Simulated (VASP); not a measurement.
The input files of a VASP run:

**INCAR**
```
SYSTEM = ScCuS2
PREC = Accurate
ENCUT = 400
EDIFF = 1E-6
NELM = 100
ALGO = Normal
LREAL = .FALSE.
LASPH = .TRUE.
ISMEAR = 0
SIGMA = 0.05
METAGGA = R2SCAN
LMIXTAU = .TRUE.
LMAXMIX = 4
LWAVE = .FALSE.
LCHARG = .FALSE.
IBRION = 2
ISIF = 3
NSW = 60
EDIFFG = -0.02
```

POSCAR:
```
ScCuS2
1.0
  3.7377573058   0.0000000000   0.0000000000
 -1.8688786529   3.2369927822   0.0000000000
  0.0000000000   0.0000000000   5.9876317424
Sc Cu S
1 1 2
Cartesian
  0.0000000000   0.0000000000   0.0148895528
 -0.0000018689   2.1579962671   2.3996294852
  1.8688805218   1.0789965151   1.5673956394
 -0.0000018689   2.1579962671   4.6569805242
```

### KPOINTS
```
Regular mesh
0
Gamma
 6 6 4
0 0 0
```

POTCAR, in this order: Sc_sv Cu S (PBE.64 set). Program: vasp_std.

**Question.** Write an equivalent input for the unnamed code.

**Answer.** One equivalent input (not run):
Unnamed-code input:
```yaml
crystal:
  lattice:
    - [3.7377573, 0.0000000, 0.0000000]
    - [-1.8688787, 3.2369928, 0.0000000]
    - [0.0000000, 0.0000000, 5.9876317]
  atoms:
    - { symbol: Sc, position: [0.0000000, 0.0000000, 0.0024867] }
    - { symbol: Cu, position: [0.3333330, 0.6666670, 0.4007644] }
    - { symbol: S, position: [0.6666670, 0.3333330, 0.2617722] }
    - { symbol: S, position: [0.3333330, 0.6666670, 0.7777667] }
kpoints:
  mp_grid: { grid: [6, 6, 4] }
hamiltonian:
  xc: r2scan
  pseudopotentials: { kind: paw }
scf:
  occupations: { method: gaussian, width: 0.05 }
  max_iter: 100
relax:
  max_steps: 60
  f_tol: 0.02
  cell: {}
output: { forces: true, stress: true, eigenvalues: true }
```
Limits of the translation: each code has its own PAW files, so the cut-off isn't converted (ENCUT is set for VASP's; basis.ecutwfc is left out, and the unnamed code then takes the one that its files recommend); the unnamed code stops its SCF on the density residual and VASP on the energy change (EDIFF).

The structure comes from a computed database's ScCuS2 entry (P3m1); how it stands against other phases isn't given here. It was relaxed first. The start is the result of an earlier pass.
